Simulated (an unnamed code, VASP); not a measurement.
# B3As3H4 (armchair BAs ribbon N=3 H edges): VASP beside the unnamed code

Aim: how closely do two programs agree when they are given the same cell, functional and k mesh? The cell is taken from a series of runs on this material, whose earlier steps may have relaxed, scaled, displaced or heated it; both programs get it as it stands. Other levels of theory on this material are compared in a session of their own.

Main program and level: unnamed code; plane waves, with VASP 6.6.1 beside it; r2SCAN and PBE, spin-orbit coupling.

**1. The starting structure**

The cell holds 10 atoms: 3 B, 3 As and 4 H. Cell: a = 12.993 Å, b = 7.000 Å, c = 5.914 Å, α = 90.0°, β = 90.0°, γ = 90.0°. Vacuum lies along a and b. The structure's axis is c.

Structure file:

```xyz
10
Lattice="12.9930 0.0000 0.0000 0.0000 7.0000 0.0000 0.0000 0.0000 5.9141" Properties=species:S:1:pos:R:3
B     4.8050    3.5000    0.0116
B     8.1879    3.5000    0.0116
B     6.4964    3.5000    2.9964
As    4.8823    3.5000    1.9278
As    8.1106    3.5000    1.9278
As    6.4964    3.5000    4.9733
H     3.5856    3.5000    2.6864
H     9.4073    3.5000    2.6864
H     3.7517    3.5000    5.3649
H     9.2412    3.5000    5.3649
```

**2. VASP: single point, r2SCAN**

With cell and atoms fixed, the geometry can't cause a difference; cores, projectors, grids and the points listed under the comparison can.

Lines of VASP's logs that name or quote its potential files are left out.

The input, INCAR:

```
SYSTEM = B3As3H4
PREC = Accurate
ENCUT = 460
EDIFF = 1E-06
NELM = 120
ISMEAR = -1
SIGMA = 0.05
LREAL = .FALSE.
ALGO = Normal
METAGGA = R2SCAN
LASPH = .TRUE.
NBANDS = 24
LORBIT = 11
LWAVE = .FALSE.
LCHARG = .FALSE.
ISIF = 2
GGA_COMPAT = .FALSE.
EFERMI = MIDGAP
LMIXTAU = .TRUE.
KPAR = 2
```

The input, POSCAR:

```
B3As3H4
1.0
   12.9930000000      0.0000000000      0.0000000000
    0.0000000000      7.0000000000      0.0000000000
    0.0000000000      0.0000000000      5.9140757994
B As H
3 3 4
Direct
    0.3698143410      0.5000000000      0.0019544290
    0.6301776390      0.5000000000      0.0019544290
    0.4999959900      0.5000000000      0.5066571100
    0.3757666490      0.5000000000      0.3259623730
    0.6242253310      0.5000000000      0.3259623730
    0.4999959900      0.5000000000      0.8409192620
    0.2759605020      0.5000000000      0.4542428860
    0.7240314780      0.5000000000      0.4542428860
    0.2887487650      0.5000000000      0.9071473630
    0.7112432150      0.5000000000      0.9071473630
```

The input, KPOINTS:

```
Automatic mesh
0
Gamma
1 1 11
0 0 0
```

Potentials, in the order of the species: B, As and H (PBE family, release 64).

Run with:

```bash
mpirun -np 2 vasp_std
```

Numbers of over 12 decimals in the logs are rounded to 6 here.

The program printed:

```text
[banner, memory and clock lines left out]
running    2 mpi-ranks, on    1 nodes
 distrk:  each k-point on    1 cores,    2 groups
 distr:  one band on    1 cores,    1 groups

 POSCAR found type information on POSCAR B AsH
 POSCAR found :  3 types and      10 ions
|                                                                             |
|               ----> ADVICE to this user running VASP <----                  |
|                                                                             |
|     You enforced a specific xc type in the INCAR file but a different       |
|     [... a line on the potential file left out ...]
|     I HOPE YOU KNOW WHAT YOU ARE DOING!                                     |
|                                                                             |

 LDA part: xc-table for (None), standard interpolation
 POSCAR, INCAR and KPOINTS ok, starting setup
 FFT: planning ... GRIDC
 FFT: planning ... GRID_SOFT
 FFT: planning ... GRID
 WAVECAR not read
 entering main loop
       N       E                     dE             d eps       ncg     rms          rms(c)
DAV:   1     0.118412137573E+03    0.11841E+03   -0.81722E+03   288   0.731E+02
DAV:   2    -0.604298507299E+02   -0.17884E+03   -0.17149E+03   408   0.152E+02
DAV:   3    -0.838052171766E+02   -0.23375E+02   -0.23243E+02   376   0.623E+01
DAV:   4    -0.844011494337E+02   -0.59593E+00   -0.59481E+00   400   0.116E+01
DAV:   5    -0.844104546209E+02   -0.93052E-02   -0.93037E-02   416   0.121E+00    0.104E+01
DAV:   6    -0.808844879730E+02    0.35260E+01   -0.71112E+00   368   0.104E+01    0.595E+00
DAV:   7    -0.772476076442E+02    0.36369E+01   -0.77176E-01   392   0.566E+00    0.227E+00
DAV:   8    -0.790828647427E+02   -0.18353E+01   -0.12106E+00   336   0.511E+00    0.673E-01
DAV:   9    -0.774846904795E+02    0.15982E+01   -0.30539E-01   304   0.338E+00    0.328E-01
DAV:  10    -0.771999436683E+02    0.28475E+00   -0.12734E-01   304   0.214E+00    0.145E-01
DAV:  11    -0.771250776677E+02    0.74866E-01   -0.10408E-01   304   0.225E+00    0.137E-01
DAV:  12    -0.771070459632E+02    0.18032E-01   -0.62652E-02   288   0.180E+00    0.108E-01
DAV:  13    -0.771367648999E+02   -0.29719E-01   -0.21932E-02   304   0.948E-01    0.655E-02
DAV:  14    -0.771611110037E+02   -0.24346E-01   -0.90061E-03   288   0.705E-01    0.619E-02
[...]
DAV:  23    -0.771621335612E+02   -0.12773E-03   -0.20682E-04   288   0.129E-01    0.226E-03
DAV:  24    -0.771625237871E+02   -0.39023E-03   -0.44335E-04   288   0.155E-01    0.127E-03
DAV:  25    -0.771626111461E+02   -0.87359E-04   -0.78265E-05   360   0.752E-02    0.786E-04
DAV:  26    -0.771626050201E+02    0.61260E-05   -0.75891E-06   320   0.233E-02    0.662E-04
DAV:  27    -0.771626006386E+02    0.43815E-05   -0.71715E-06   312   0.251E-02    0.313E-04
DAV:  28    -0.771626123655E+02   -0.11727E-04   -0.55007E-06   304   0.236E-02    0.216E-04
DAV:  29    -0.771626170011E+02   -0.46356E-05   -0.14878E-06   256   0.105E-02    0.156E-04
DAV:  30    -0.771626161850E+02    0.81603E-06   -0.60056E-07   256   0.767E-03
   1 F= -.77162616E+02 E0= -.77162616E+02  d E =-.313766E-07
```

From OUTCAR (step 2):

```text
ion  position               nearest neighbor table
   1  0.370  0.500  0.002-   9 1.19   4 1.92   6 1.94
   2  0.630  0.500  0.002-  10 1.19   5 1.92   6 1.94
   3  0.500  0.500  0.507-   5 1.94   4 1.94   6 1.98
   4  0.376  0.500  0.326-   7 1.50   1 1.92   3 1.94
   5  0.624  0.500  0.326-   8 1.50   2 1.92   3 1.94
   6  0.500  0.500  0.841-   1 1.94   2 1.94   3 1.98
   7  0.276  0.500  0.454-   4 1.50
   8  0.724  0.500  0.454-   5 1.50
   9  0.289  0.500  0.907-   1 1.19
  10  0.711  0.500  0.907-   2 1.19

  LATTYP: Found a simple orthorhombic cell.
 ALAT       =     5.9140757994
 B/A-ratio  =     1.1836168892
 C/A-ratio  =     2.1969620344

 Subroutine GETGRP returns: Found  4 space group operations
 (whereof  2 operations were pure point group operations)

The static configuration has the point symmetry C_1h.
 The point group associated with its full space group is C_2v.

 Found      6 irreducible k-points:

   k-points           NKPTS =      6   k-points in BZ     NKDIM =      6   number of bands    NBANDS=     24

   dimension x,y,z NGX =    96 NGY =   50 NGZ =   42
   dimension x,y,z NGXF=   192 NGYF=  100 NGZF=   84

   ENCUT  =  460.0 eV  33.81 Ry    5.81 a.u.  22.72 12.24 10.34*2*pi/ulx,y,z

   NELECT =      28.0000    total number of electrons

 k-points in reciprocal lattice and weights: Automatic mesh
   0.00000000  0.00000000  0.00000000       0.091
   0.00000000  0.00000000  0.09090909       0.182
   0.00000000  0.00000000  0.18181818       0.182
   0.00000000  0.00000000  0.27272727       0.182
   0.00000000  0.00000000  0.36363636       0.182
   0.00000000  0.00000000  0.45454545       0.182

 average (electrostatic) potential at core
       1 -37.0303       2 -37.0304       3 -37.5835       4 -61.9962       5 -61.9962
       6 -61.7576       7 -43.0542       8 -43.0542       9 -41.5106      10 -41.5106

 E-fermi :  -2.5035

 k-point     1 :       0.0000    0.0000    0.0000
  band No.  band energies     occupation
    ...
     10      -6.2940      2.00000
     11      -5.9674      2.00000
     12      -5.7517      2.00000
     13      -4.2681      2.00000
     14      -3.3121      2.00000
     15      -1.6957      0.00000
     16      -0.2618      0.00000
     17       0.5274      0.00000
     18       1.1971      0.00000
     19       1.7754      0.00000
    ...

 k-point     2 :       0.0000    0.0000    0.0909
  band No.  band energies     occupation
    ...
     10      -6.2621      2.00000
     11      -6.0040      2.00000
     12      -5.7916      2.00000
     13      -4.2586      2.00000
     14      -3.4950      2.00000
     15      -1.4929      0.00000
     16      -0.3111      0.00000
     17       0.4933      0.00000
     18       1.2172      0.00000
     19       1.5974      0.00000
    ...

 k-point     3 :       0.0000    0.0000    0.1818
  band No.  band energies     occupation
    ...
     10      -6.1670      2.00000
     11      -6.1038      2.00000
     12      -5.9318      2.00000
     13      -4.2326      2.00000
     14      -3.8857      2.00000
     15      -1.0439      0.00000
     16      -0.4385      0.00000
     17       0.3877      0.00000
     18       1.2540      0.00000
     19       1.4552      0.00000
    ...

  Total       -1.7553411      0.6666189     -1.6976214      0.0000000      0.0000000      0.0000000
  in kB       -5.2285075      1.9856096     -5.0565820      0.0000000      0.0000000      0.0000000
  external PRESSURE =      -2.7664933 kB  Pullay stress =       0.0000000 kB

  energy-cutoff  :      460.00
  volume of cell :      537.89
      direct lattice vectors                 reciprocal lattice vectors
    12.993000000  0.000000000  0.000000000     0.076964519  0.000000000  0.000000000
     0.000000000  7.000000000  0.000000000     0.000000000  0.142857143  0.000000000
     0.000000000  0.000000000  5.914075799     0.000000000  0.000000000  0.169088127

 POSITION                                       TOTAL-FORCE (eV/Angst)
 -----------------------------------------------------------------------------------
      4.80500      3.50000      0.01156        -0.002710      0.000000     -0.006934
      8.18790      3.50000      0.01156         0.002710      0.000000     -0.006934
      6.49645      3.50000      2.99641         0.000000      0.000000     -0.020598
      4.88234      3.50000      1.92777        -0.115825      0.000000      0.100783
      8.11056      3.50000      1.92777         0.115825      0.000000      0.100783
      6.49645      3.50000      4.97326         0.000000      0.000000     -0.056698
      3.58555      3.50000      2.68643         0.207965      0.000000     -0.129899
      9.40734      3.50000      2.68643        -0.207965      0.000000     -0.129899
      3.75171      3.50000      5.36494         0.144678      0.000000      0.074698
      9.24118      3.50000      5.36494        -0.144678      0.000000      0.074698
 -----------------------------------------------------------------------------------
    total drift:                               -0.000004      0.000000      0.000558

  FREE ENERGIE OF THE ION-ELECTRON SYSTEM (eV)
  ---------------------------------------------------
  free  energy   TOTEN  =       -77.1626161850 eV

  energy  without entropy=      -77.1626161537  energy(sigma->0) =      -77.16261617

 total charge
# of ion       s       p       d       tot
------------------------------------------
    1        0.708   1.170   0.000   1.877
    2        0.708   1.170   0.000   1.877
    3        0.688   1.133   0.000   1.821
    4        1.157   1.761   0.071   2.990
    5        1.157   1.761   0.071   2.990
    6        1.159   1.760   0.070   2.990
    7        0.533   0.019   0.000   0.552
    8        0.533   0.019   0.000   0.552
    9        0.612   0.023   0.000   0.634
   10        0.612   0.023   0.000   0.634
--------------------------------------------------
tot          7.866   8.840   0.213  16.918

[... 3 further parts left out ...]
```

**3. The unnamed code: single point, r2SCAN**

The unnamed code runs on its default PAW (the set named soft_2) files.

The same cell, functional, mesh and smearing now go to the unnamed code, which takes its cutoff from its data sets.

The input, input.yaml:

```yaml
crystal:
  lattice:
    - [12.993, 0.0, 0.0]
    - [0.0, 7.0, 0.0]
    - [0.0, 0.0, 5.9140757994]
  atoms:
    - { symbol: B, position: [0.369814341, 0.5, 0.001954429] }
    - { symbol: B, position: [0.630177639, 0.5, 0.001954429] }
    - { symbol: As, position: [0.375766649, 0.5, 0.325962373] }
    - { symbol: As, position: [0.624225331, 0.5, 0.325962373] }
    - { symbol: H, position: [0.275960502, 0.5, 0.454242886] }
    - { symbol: H, position: [0.724031478, 0.5, 0.454242886] }
    - { symbol: B, position: [0.49999599, 0.5, 0.50665711] }
    - { symbol: As, position: [0.49999599, 0.5, 0.840919262] }
    - { symbol: H, position: [0.288748765, 0.5, 0.907147363] }
    - { symbol: H, position: [0.711243215, 0.5, 0.907147363] }
kpoints:
  mp_grid: { grid: [1, 1, 11] }
  band_path: { path: ["Γ", Z], npoints: 50 }
scf:
  occupations: { method: fermi_dirac, width: 0.05 }
hamiltonian:
  xc: r2scan
```

Run with:

```bash
dft run input.yaml --threads 8 --pin off --max-ram 16384MiB --backend cpu --events-out ev --progress --plain --runs-dir out
```

The program printed:

```text
Engine: dft, x86_64-unknown-linux-gnu
Pseudopotentials: kind: paw
Pseudopotential: B, paw, valence charge 3, recommended cutoff 500 eV (meta_gga), B.paw
Pseudopotential: As, paw, valence charge 15, recommended cutoff 500 eV (meta_gga), As.paw
Pseudopotential: H, paw, valence charge 1, recommended cutoff 500 eV (meta_gga), H.paw
Functional definition: r2SCAN
  parameter k0 = 0.174
  parameter k1 = 0.065
  parameter a1 = 4.9479
  exchange = r2scan_x(k0 = k0, k1 = k1, a1 = a1)
  correlation = r2scan_c
Crystal: 10 atoms, lattice volume = 537.891 Å³
Basis set: ecut = 500 eV, 13615 PW (Γ), exchange–correlation on 384×216×180 points (64 copies of the dense FFT grid, shifted against one another)
Bands: 39, of which v1, the nominal top of the filled ones, is band 29 counted from 1 (28 counted from 0)
Symmetry: 4 space group operations
Space group: Pmm2 (ITA 25), of the structure as read, at distance tolerance 8.1e-5 Å
k-points: 6 of 11 (time reversal used)
Non-local potential: B, projectors of the file, l = 0: 2, l = 1: 2, l = 2: 1
Non-local potential: As, projectors of the file, l = 0: 2, l = 1: 2, l = 2: 3, l = 3: 1
Non-local potential: H, projectors of the file, l = 0: 2, l = 1: 1
PAW form: soft (Blöchl's): semilocal exchange-correlation on the pseudo side does not see the compensation charge
PAW frozen core: B, regenerated for the run's functional (the file was generated under x = pbe(κ = 0.804, μ = 0.219515), c = pbe(β = 0.066725))
PAW frozen core: As, regenerated for the run's functional (the file was generated under x = pbe(κ = 0.804, μ = 0.219515), c = pbe(β = 0.066725))
PAW one-centre angular grid: B, 302 points (default); XC on 160 Gauss nodes
PAW one-centre angular grid: As, 590 points (default); XC on 160 Gauss nodes
PAW one-centre angular grid: H, 302 points (default); XC on 160 Gauss nodes
Initial density: superposition of atomic densities (neutral atoms: chi_scale 0, normalization atom), corrected by the library's trained network
Initial wavefunctions: pseudopotential atomic-orbital guess
Functional: x = r2scan, c = r2scan; τ floored in thin density (d = 2e-4 eV/Å³)
SCF iter   1: F=—  HF=-15124.405116 eV  |F-HF|=—  |Δ(HF+E_count)|=         —  Δρ=3.04e-3  dr2=8.26e-2  dr2_τ=2.92e-1  ethr=1.77e-3  ⟨swp⟩=8.2  Hψ=1139  notcnv=0  defer=3
preconditioner: auto → Resta (q_TF=auto, 1.882 Å⁻¹)  ε∞=1.7  [insulator: Δε(μ)=1.699 eV  Ē_g=10.402 eV  σ=0.050 eV  W_gap=1.00  n_scr=60 (ndim 8)  ℏωp=8.5 eV  f_vac=0.675  D(μ)=0.00/eV (n_scr^D=0)  ε∞_Penn≈1.7  vacuum switching on, ρ_ref=7.8e-3 e/Å³]
SCF iter   2: F=—  HF=-15124.371143 eV  |F-HF|=—  |Δ(HF+E_count)|=   3.40e-2  Δρ=1.19e-3  dr2=7.14e-3  dr2_τ=7.18e-4  ethr=1.42e-4  ⟨swp⟩=4.7  Hψ=636  notcnv=0  defer=21
SCF iter   3: F=—  HF=-15124.380026 eV  |F-HF|=—  |Δ(HF+E_count)|=   8.88e-3  Δρ=6.21e-4  dr2=1.84e-3  dr2_τ=3.88e-5  ethr=1.23e-5  ⟨swp⟩=3.8  Hψ=440  notcnv=0  defer=21
SCF iter   4: F=—  HF=-15124.386746 eV  |F-HF|=—  |Δ(HF+E_count)|=   6.72e-3  Δρ=1.39e-4  dr2=2.92e-4  dr2_τ=9.58e-6  ethr=3.17e-6  ⟨swp⟩=3.2  Hψ=356  notcnv=0  defer=21
SCF iter   5: F=—  HF=-15124.386878 eV  |F-HF|=—  |Δ(HF+E_count)|=   1.31e-4  Δρ=4.35e-5  dr2=2.02e-5  dr2_τ=7.43e-7  ethr=5.03e-7  ⟨swp⟩=2.0  Hψ=312  notcnv=0  defer=21
SCF iter   6: F=—  HF=-15124.386882 eV  |F-HF|=—  |Δ(HF+E_count)|=   3.99e-6  Δρ=1.54e-5  dr2=1.30e-6  dr2_τ=5.85e-8  ethr=3.48e-8  ⟨swp⟩=2.0  Hψ=344  notcnv=0  defer=21
SCF iter   7: F=—  HF=-15124.386900 eV  |F-HF|=—  |Δ(HF+E_count)|=   1.81e-5  Δρ=5.41e-6  dr2=2.98e-7  dr2_τ=9.76e-9  ethr=2.24e-9  ⟨swp⟩=2.3  Hψ=363  notcnv=0  defer=21
SCF iter   8: F=-15124.386901 eV  HF=-15124.386901 eV  |F-HF|=5.48e-8  |Δ(HF+E_count)|=   1.03e-6  Δρ=1.22e-6  dr2=7.46e-9  dr2_τ=2.55e-10  ethr=1.72e-10  ⟨swp⟩=14.0  Hψ=1002  notcnv=0
SCF 1 converged in 8 iterations: F = -15124.386901 eV  dr2 = 7.46e-9
  greatest PAW one-centre occupation: 0.999 electrons in one spin orbital (limit 2), on the As atom at site 3 (counted from 0), in its partial waves of l = 2
NSCF: frozen V_eff on 51 k-points
SCF converged after 8 iterations
Free energy (F): -15124.386901 eV
Harris-Foulkes:  -15124.386901 eV  (|F-HF|=5.48e-8)
Internal energy: -15124.386901 eV  (E = F + TS)
E sigma→0 (E₀):  -15124.386901 eV
Entropy (-TS):   -0.000000 eV (-0.000 meV/atom)
Fermi energy:    -1.738785 eV
--- Per-component energies (eV) ---
  E_band       = -1389.169419
  E_kinetic    = 498.978884
  E_local      = -16156.118262  (includes V_loc(G=0)·N_el)
  E_nonlocal   = -1965.328197
  E_hartree    = 7993.888628
  E_xc         = -346.173750
  E_vxc        = -420.117015  (∫ρ·V_xc dr)
  E_paw        = -5789.448197  (= ΣΔE_a)
  E_vpaw       = 642.417857  (= ΣTr[D̂ρ^β])
  E_aug_tail   = -0.001802  (compensation charges beyond the density's cutoff)
  E_vtau       = 23.227714  (kinetic-family band-sum trace: ∫τ·v_τ [+ j·A + Jᵃ·Aᵃ] dr)
  E_ewald      = 644.243344
  E_core_change = -4.427549  (= ΣΔE_core)
  E_smearing   = -0.000000  (= −TS)
  E_closure    = -0.000000  (closes the sum)
  Σ components = -15124.386901   (vs F -15124.386901, Δ=0.00e0)
--- Band table (eV; the first three rows and the last of 6) ---
  k-point 0: bands = [... 25 lower, -5.1834, -4.9713, -3.5017, -2.5453, -0.9331, 0.4972, 1.2938, 1.9627, ... 6 higher]
  k-point 1: bands = [... 25 lower, -5.2200, -5.0112, -3.4922, -2.7283, -0.7300, 0.4482, 1.2604, 1.9823, ... 6 higher]
  k-point 2: bands = [... 25 lower, -5.3200, -5.1513, -3.4663, -3.1189, -0.2809, 0.3219, 1.1569, 2.0189, ... 6 higher]
  k-point 5: bands = [... 25 lower, -5.6766, -4.7911, -4.3102, -3.3764, -0.0499, 1.0885, 1.2489, 1.3139, ... 6 higher]
```

It took 5 s on 8 threads of AMD EPYC 9R45 (Zen 5), shared host; peak memory 2.6 GiB.

Reading the cycles: dr2 is the Hartree energy of the density residual (eV), the measure of convergence; HF is the Harris–Foulkes estimate of the energy, which meets the free energy F at convergence.

**4. Comparison**

Known differences besides the potentials themselves: VASP keeps PBE cores, the unnamed code makes them for the functional; the data sets hold 58 valence electrons in the unnamed code (on its default PAW (the set named soft_2) files) and 28 in VASP; the cutoff is 500 eV in the unnamed code and 460 eV in VASP. Total energies have different zeros and are not compared.

Compared:

```
              quantity  unnamed  VASP  difference
gap on the k mesh (eV)   1.612  1.616      -0.004
```

A gap on the mesh is an upper bound, since the band edges may lie between its points.

[end of part 1 of 2]

[Lines on the potential files, build, host, timing and source positions are cut from VASP's logs without a mark.]

[Logs are printed without paths, hosts, clocks, repeated set-up lines and the standing remarks that a program may print on its own settings, such as how far it seeks lower states.]

[Hosts, paths, dates, database ids (printed as entryN), source tags and the programs' standing remarks are cut or masked in the printed files.]

[VASP runs that did not converge can be left out without a line of their own.]
